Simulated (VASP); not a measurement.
# YGe2 with and without spin-orbit coupling

What does spin-orbit coupling change in YGe2, and what does it cost? All runs use LDA. Left out of this account: 1 further run (self-consistent run: a reference on another mesh). The start is a computed cell from the Materials Project.

Main program and level: VASP 6.6.1; LDA; plane waves and PAW (Y_sv, Ge_d), in the first sound run; inputs show where later runs differ.

## (1) Starting point

Symmetry: I4_1/amd, No. 141, tetragonal system. The conventional cell has a = 3.995 Å, b = 3.995 Å, c = 16.652 Å, α = 90.00°, β = 90.00°, γ = 90.00°. Nearest to Y lie 8 Ge at 3.11 Å. Nearest to Ge lie 3 Ge at 2.54 to 2.60 Å and 4 Y at 3.11 Å. Farther neighbours are not listed.

As a file:

```xyz
6
Lattice="0.0000 -3.9950 0.0000 -3.9950 0.0000 0.0000 1.9975 -1.9975 -8.3261" Properties=species:S:1:pos:R:3 pbc="T T T"
Y    -1.9975   -1.9975    0.0000
Y     0.0000   -1.9975   -4.1631
Ge   -1.9975   -3.9950   -2.8644
Ge   -1.9975   -1.9975   -7.0275
Ge   -1.9975   -3.9950   -5.4617
Ge    0.0000   -3.9950   -1.2986
```

## (2) Bands along the symmetry lines (LDA)

Levels along the symmetry lines show where the bands peak and cross; KPOINTS_OPT computes them in the converged potential. LDA, the lowest rung, knows the local density alone.

Input file INCAR:

```
SYSTEM = YGe2
PREC = Accurate
ENCUT = 410
EDIFF = 1E-06
NELM = 100
ISMEAR = -1
SIGMA = 0.05
LREAL = .FALSE.
ALGO = Normal
GGA = CA
NBANDS = 58
LASPH = .TRUE.
LORBIT = 11
LWAVE = .FALSE.
LCHARG = .FALSE.
KPAR = 4
```

Input file POSCAR:

```
YGe2
1.0
    0.0000000000     -3.9950320000      0.0000000000
   -3.9950320000      0.0000000000      0.0000000000
    1.9975160000     -1.9975160000     -8.3261140000
Y Ge
2 4
Direct
    0.5000000000      0.5000000000      0.0000000000
    0.2500000000      0.2500000000      0.5000000000
    0.8279860000      0.6720140000      0.3440280000
    0.0779860000      0.9220140000      0.8440280000
    0.6720140000      0.8279860000      0.6559720000
    0.9220140000      0.0779860000      0.1559720000
```

Input file KPOINTS:

```
Automatic mesh
0
Gamma
7 7 7
0 0 0
```

Input file KPOINTS_OPT:

```
Line mode
16
Line-mode
Reciprocal
  0.00000000   0.00000000   0.00000000 GAMMA
  0.50000000  -0.50000000   0.50000000 X

  0.50000000  -0.50000000   0.50000000 X
  0.52877835  -0.47122165   0.50000000 Y

  0.52877835  -0.47122165   0.50000000 Y
  0.52877835   0.00000000   0.26438917 S

  0.52877835   0.00000000   0.26438917 S
  0.00000000   0.00000000   0.00000000 GAMMA

  0.00000000   0.00000000   0.00000000 GAMMA
  0.00000000   0.00000000  -0.50000000 Z

  0.00000000   0.00000000  -0.50000000 Z
  0.47122165   0.00000000  -0.26438917 S1

  0.47122165   0.00000000  -0.26438917 S1
  0.50000000   0.00000000   0.00000000 N

  0.50000000   0.00000000   0.00000000 N
  0.50000000  -0.50000000   0.25000000 P

  0.50000000  -0.50000000   0.25000000 P
  0.47122165  -0.47122165  -0.02877835 Y1

  0.47122165  -0.47122165  -0.02877835 Y1
  0.00000000   0.00000000  -0.50000000 Z

  0.50000000  -0.50000000   0.50000000 X
  0.50000000  -0.50000000   0.25000000 P
```

The projector-augmented-wave data sets are Y_sv and Ge_d (LDA family, release 64).

On the command line:

```sh
> mpirun -np 4 vasp_std
```

Output:

```text
[banner, memory and clock lines left out]
running    4 mpi-ranks, on    1 nodes
 distrk:  each k-point on    1 cores,    4 groups
 distr:  one band on    1 cores,    1 groups

 POSCAR found type information on POSCAR Y Ge
 POSCAR found :  2 types and       6 ions
 LDA part: xc-table for (Slater(with rela. corr.)+CA(PZ))
 , standard interpolation
 POSCAR, INCAR and KPOINTS ok, starting setup
 FFT: planning ... GRIDC
 FFT: planning ... GRID_SOFT
 FFT: planning ... GRID
 WAVECAR not read
 entering main loop
       N       E                     dE             d eps       ncg     rms          rms(c)
DAV:   1     0.765112640100E+03    0.76511E+03   -0.29903E+04  6100   0.278E+03
DAV:   2     0.108187091366E+03   -0.65693E+03   -0.61591E+03  4640   0.764E+02
DAV:   3    -0.276381109801E+02   -0.13583E+03   -0.13247E+03  5088   0.189E+02
DAV:   4    -0.396352032699E+02   -0.11997E+02   -0.11803E+02  7096   0.569E+01
DAV:   5    -0.400612583529E+02   -0.42606E+00   -0.42379E+00  6032   0.101E+01    0.310E+01
DAV:   6    -0.384243284142E+02    0.16369E+01   -0.13367E+00  7296   0.485E+00    0.217E+01
DAV:   7    -0.383145189518E+02    0.10981E+00   -0.16218E+00  6528   0.636E+00    0.386E+00
DAV:   8    -0.382007121943E+02    0.11381E+00   -0.54255E-01  5810   0.481E+00    0.805E-01
DAV:   9    -0.381920196638E+02    0.86925E-02   -0.73626E-02  6124   0.205E+00    0.677E-01
DAV:  10    -0.381921296162E+02   -0.10995E-03   -0.43072E-03  5926   0.421E-01    0.268E-01
DAV:  11    -0.381920265107E+02    0.10311E-03   -0.58674E-04  5326   0.142E-01    0.586E-02
DAV:  12    -0.381920291464E+02   -0.26358E-05   -0.45928E-05  6208   0.440E-02    0.142E-02
DAV:  13    -0.381920286061E+02    0.54028E-06   -0.31760E-06  4984   0.136E-02
   1 F= -.38192029E+02 E0= -.38181951E+02  d E =-.201551E-01
 Start KPOINTS_OPT (optional k-point list driver)
k-point batch [1-40\176]
       N       E                     dE             ncg
DAV:   1    -0.122670816701E+05   -0.91012E+05     5944
DAV:   2    -0.389263387223E+05   -0.26659E+05     4640
DAV:   3    -0.443460210290E+05   -0.54197E+04     5330
DAV:   4    -0.448102278317E+05   -0.46421E+03     6736
DAV:   5    -0.448282517366E+05   -0.18024E+02     6256
DAV:   6    -0.448285570182E+05   -0.30528E+00     5904
DAV:   7    -0.448285666278E+05   -0.96096E-02     5992
DAV:   8    -0.448285670391E+05   -0.41134E-03     6016
DAV:   9    -0.448285670549E+05   -0.15783E-04     4728
DAV:  10    -0.448285670558E+05   -0.84707E-06     3912
[...]
k-point batch [161-176\176]
       N       E                     dE             ncg
DAV:   1     0.374813301667E+05   -0.44003E+05     2394
DAV:   2     0.268401438085E+05   -0.10641E+05     1856
DAV:   3     0.246685147026E+05   -0.21716E+04     2120
DAV:   4     0.244918836828E+05   -0.17663E+03     2512
DAV:   5     0.244834707003E+05   -0.84130E+01     2560
DAV:   6     0.244833496828E+05   -0.12102E+00     2278
DAV:   7     0.244833454330E+05   -0.42499E-02     2392
DAV:   8     0.244833452338E+05   -0.19923E-03     2380
DAV:   9     0.244833452270E+05   -0.67308E-05     1976
DAV:  10     0.244833452267E+05   -0.32572E-06     1550
```

Run time: 1.7 min. Hardware: 4 MPI ranks of Intel Xeon 6975P-C (Granite Rapids), shared host; peak memory 1.6 GiB; 6.6 min of CPU time.

Lines that name or quote the potential files are left out of all logs, and their timing lines are given in words.

Parts of OUTCAR (step 2):

```text
ion  position               nearest neighbor table
   1  0.500  0.500  0.000-   4 3.11   6 3.11   4 3.11   6 3.11   4 3.11   6 3.11   6 3.11   4 3.11
                             3 3.49   5 3.49   3 3.49   5 3.49
   2  0.250  0.250  0.500-   3 3.11   5 3.11   3 3.11   5 3.11   3 3.11   5 3.11   5 3.11   3 3.11
                             6 3.49   4 3.49   6 3.49   4 3.49
   3  0.828  0.672  0.344-   6 2.54   6 2.54   5 2.60   2 3.11   2 3.11   2 3.11   2 3.11   1 3.49
                             1 3.49
   4  0.078  0.922  0.844-   5 2.54   5 2.54   6 2.60   1 3.11   1 3.11   1 3.11   1 3.11   2 3.49
                             2 3.49
   5  0.672  0.828  0.656-   4 2.54   4 2.54   3 2.60   2 3.11   2 3.11   2 3.11   2 3.11   1 3.49
                             1 3.49
   6  0.922  0.078  0.156-   3 2.54   3 2.54   4 2.60   1 3.11   1 3.11   1 3.11   1 3.11   2 3.49
                             2 3.49

  LATTYP: Found a body centered tetragonal cell.
 ALAT       =     3.9950320000
 C/A-ratio  =     4.1682339466

 Subroutine GETGRP returns: Found 16 space group operations
 (whereof  8 operations were pure point group operations)

The static configuration has the point symmetry D_2d.
 The point group associated with its full space group is D_4h.

 Found     40 irreducible k-points:

   k-points           NKPTS =     40   k-points in BZ     NKDIM =     40   number of bands    NBANDS=     58

   dimension x,y,z NGX =    28 NGY =   28 NGZ =   60
   dimension x,y,z NGXF=    56 NGYF=   56 NGZF=  120

   ENCUT  =  410.0 eV  30.13 Ry    5.49 a.u.   6.60  6.60 14.52*2*pi/ulx,y,z

   NELECT =      78.0000    total number of electrons

 k-points in reciprocal lattice and weights: Automatic mesh
   0.00000000  0.00000000  0.00000000       0.003
   0.14285714  0.00000000  0.00000000       0.023
   0.28571429  0.00000000  0.00000000       0.023
   0.42857143  0.00000000  0.00000000       0.023
   0.14285714  0.14285714  0.00000000       0.012
   0.28571429  0.14285714  0.00000000       0.047
   0.42857143  0.14285714 -0.00000000       0.047
  -0.42857143  0.14285714 -0.00000000       0.047
  -0.28571429  0.14285714 -0.00000000       0.047
[...]
0.00000000  0.00000000  0.42857143       0.006
  -0.14285714  0.00000000  0.42857143       0.012

 average (electrostatic) potential at core
       1 -35.6252       2 -35.6252       3 -74.5842       4 -74.5842       5 -74.5842
       6 -74.5842

 E-fermi :   5.3510

 k-point     1 :       0.0000    0.0000    0.0000
  band No.  band energies     occupation
    ...
     35       3.2092      2.00000
     36       3.9817      2.00000
     37       3.9817      2.00000
     38       4.6084      2.00000
     39       4.8493      1.99991
     40       5.7074      0.00160
     41       6.9423      0.00000
     42       7.0499      0.00000
     43       7.0499      0.00000
     44       7.2067      0.00000
    ...

 k-point     2 :       0.1429    0.0000    0.0000
  band No.  band energies     occupation
    ...
     35       3.0885      2.00000
     36       3.1791      2.00000
     37       4.0268      2.00000
     38       4.7281      1.99999
     39       5.0694      1.99287
     40       6.4281      0.00000
     41       6.6222      0.00000
     42       6.7307      0.00000
     43       6.7763      0.00000
     44       6.9873      0.00000
    ...

 k-point     3 :       0.2857    0.0000    0.0000
  band No.  band energies     occupation
    ...
     35       3.0550      2.00000
     36       3.2043      2.00000
     37       4.1316      2.00000
     38       4.2225      2.00000
     39       5.1502      1.96463
     40       5.8326      0.00013
     41       6.3206      0.00000
     42       6.8526      0.00000
     43       7.2584      0.00000
     44       7.5398      0.00000
    ...

  Total       -5.0102097     -5.0102097     -4.4715676      0.0000000      0.0000000      0.0000000
  in kB      -60.4064907    -60.4064907    -53.9122562      0.0000000      0.0000000      0.0000000
  external PRESSURE =     -58.2417459 kB  Pullay stress =       0.0000000 kB

  energy-cutoff  :      410.00
  volume of cell :      132.89
      direct lattice vectors                 reciprocal lattice vectors
     0.000000000 -3.995032000  0.000000000     0.000000000 -0.250310886  0.060052024
    -3.995032000  0.000000000  0.000000000    -0.250310886  0.000000000 -0.060052024
     1.997516000 -1.997516000 -8.326114000     0.000000000  0.000000000 -0.120104049

 POSITION                                       TOTAL-FORCE (eV/Angst)
 -----------------------------------------------------------------------------------
     -1.99752     -1.99752      0.00000        -0.000000     -0.000000      0.000000
      0.00000     -1.99752     -4.16306         0.000000      0.000000      0.000000
     -1.99752     -3.99503     -2.86442        -0.000000      0.000000     -0.090275
     -1.99752     -1.99752     -7.02747        -0.000000      0.000000     -0.090275
     -1.99752     -3.99503     -5.46170         0.000000     -0.000000      0.090275
     -0.00000     -3.99503     -1.29864         0.000000     -0.000000      0.090275
 -----------------------------------------------------------------------------------
    total drift:                                0.000000     -0.000000     -0.000000

  FREE ENERGIE OF THE ION-ELECTRON SYSTEM (eV)
  ---------------------------------------------------
  free  energy   TOTEN  =       -38.1920286061 eV

  energy  without entropy=      -38.1718734708  energy(sigma->0) =      -38.18195104

 total charge
# of ion       s       p       d       f       tot
--------------------------------------------------
    1        2.156   6.246   1.002   0.027   9.431
    2        2.156   6.246   1.002   0.027   9.431
    3        1.190   1.180  10.021   0.000  12.391
    4        1.190   1.180  10.021   0.000  12.391
    5        1.190   1.180  10.021   0.000  12.391
    6        1.190   1.180  10.021   0.000  12.391
--------------------------------------------------
tot          9.072  17.212  42.087   0.054  68.425

[... 3 further parts left out ...]
```

Spin-orbit coupling is off here; it would split degenerate levels. The cell is typed on its shortest vectors, so the axes of tensors and the coordinates of k-points follow the printed cell and not the standard setting. At this level the cell is under a tension of 5.8 GPa, so at these settings it is away from equilibrium.

Numbers from this step:

* SCF cycles: 13
* electrons: 78
* bands: 58
* irreducible k-points: 40
* symmetry operations: 16
* free energy (TOTEN): -38.19 eV
* energy at zero smearing: -38.18 eV
* Fermi energy: 5.351 eV
* pressure: -5.824 GPa
* metallic: yes

The electronic bands at the labelled points (eV, zero at the Fermi level; # counts the bands kept):

```tsv
point	#6	#7	#8	#9	#10	#11	#12	#13
Γ	-1.37	-1.37	-0.74	-0.50	0.36	1.59	1.70	1.70
0.47 of the way	-2.42	-2.14	-1.02	-0.17	0.16	0.60	1.90	2.40
X	-2.80	-2.50	-2.50	-1.00	-1.00	1.79	1.79	2.33
0.53 of the way	-2.81	-2.48	-2.48	-1.00	-1.00	1.79	1.79	2.34
Y	-2.84	-2.44	-2.44	-1.00	-1.00	1.79	1.79	2.34
0.47 of the way	-2.40	-1.90	-1.86	-1.09	0.25	1.08	1.76	1.99
S	-2.47	-1.07	-0.59	-0.19	0.21	0.68	1.85	2.05
0.47 of the way	-2.28	-1.27	-0.68	-0.61	0.90	1.03	1.07	1.91
Γ	-1.37	-1.37	-0.74	-0.50	0.36	1.59	1.70	1.70
0.53 of the way	-1.38	-1.38	-0.80	-0.63	0.86	1.69	1.69	1.83
Z	-1.38	-1.13	-1.13	0.29	0.29	1.65	1.65	1.84
0.47 of the way	-1.55	-1.10	0.01	0.06	0.26	0.73	1.12	1.37
S1	-2.47	-1.07	-0.59	-0.19	0.21	0.68	1.85	2.05
0.47 of the way	-2.47	-1.12	-1.10	0.18	0.33	0.69	1.70	1.74
N	-2.00	-1.82	-1.13	0.43	0.48	0.74	1.46	1.55
0.47 of the way	-2.05	-1.90	-1.63	-1.47	0.43	1.10	1.23	2.50
P	-2.81	-2.48	-2.48	-1.02	-1.02	2.00	2.00	2.12
0.53 of the way	-2.78	-2.49	-2.45	-1.05	-0.97	1.86	1.86	2.25
Y1	-2.84	-2.44	-2.44	-1.00	-1.00	1.79	1.79	2.34
0.47 of the way	-2.69	-1.61	-1.61	0.28	0.28	1.74	1.74	1.77
Z	-1.38	-1.13	-1.13	0.29	0.29	1.65	1.65	1.84
jump to X	-2.80	-2.50	-2.50	-1.00	-1.00	1.79	1.79	2.33
0.47 of the way	-2.80	-2.49	-2.49	-1.01	-1.01	1.86	1.86	2.27
P	-2.81	-2.48	-2.48	-1.02	-1.02	2.00	2.00	2.12
```

Of the projections kept (Y, Ge), the largest for each band there; the rest of the weight can lie on other orbitals:

```tsv
point	#6	#7	#8	#9	#10	#11	#12	#13
Γ	Ge 0.67	Ge 0.67	Y 0.81	Y 0.91	Ge 0.74	Y 0.66	Y 0.60	Y 0.60
X	Ge 0.55	Ge 0.57	Ge 0.57	Ge 0.65	Ge 0.65	Y 0.68	Y 0.68	Y 0.75
Y	Ge 0.56	Ge 0.57	Ge 0.57	Ge 0.65	Ge 0.65	Y 0.68	Y 0.68	Y 0.76
S	Ge 0.71	Y 0.53	Ge 0.64	Y 0.59	Ge 0.69	Ge 0.60	Y 0.62	Y 0.83
Γ	Ge 0.67	Ge 0.67	Y 0.81	Y 0.91	Ge 0.74	Y 0.66	Y 0.60	Y 0.60
Z	Ge 0.65	Y 0.55	Y 0.55	Ge 0.54	Ge 0.54	Ge 0.69	Ge 0.69	Y 0.81
```

Force by atom:

```tsv
atom	x (eV/Å)	y (eV/Å)	z (eV/Å)	size
Y1	0.0000	0.0000	0.0000	0.0000
Y2	0.0000	0.0000	0.0000	0.0000
Ge3	0.0000	0.0000	-0.0903	0.0903
Ge4	0.0000	0.0000	-0.0903	0.0903
Ge5	0.0000	0.0000	0.0903	0.0903
Ge6	0.0000	0.0000	0.0903	0.0903
```

There is no gap at this level.

(Continued in part 2 of 4.)

[Lines on the potential files, build, host, timing and source positions are cut from VASP's logs without a mark.]

[Logs are printed without paths, hosts, clocks, repeated set-up lines and the standing remarks that a program may print on its own settings, such as how far it seeks lower states.]

[Hosts, paths, dates, database ids (printed as entryN), source tags and the programs' standing remarks are cut or masked in the printed files.]

[A measured line is paired with the nearest computed mode of its activity, which favours agreement.]

[In band tables of VASP the shares of atoms and orbitals are scaled to a sum of 1 inside the atoms' spheres.]
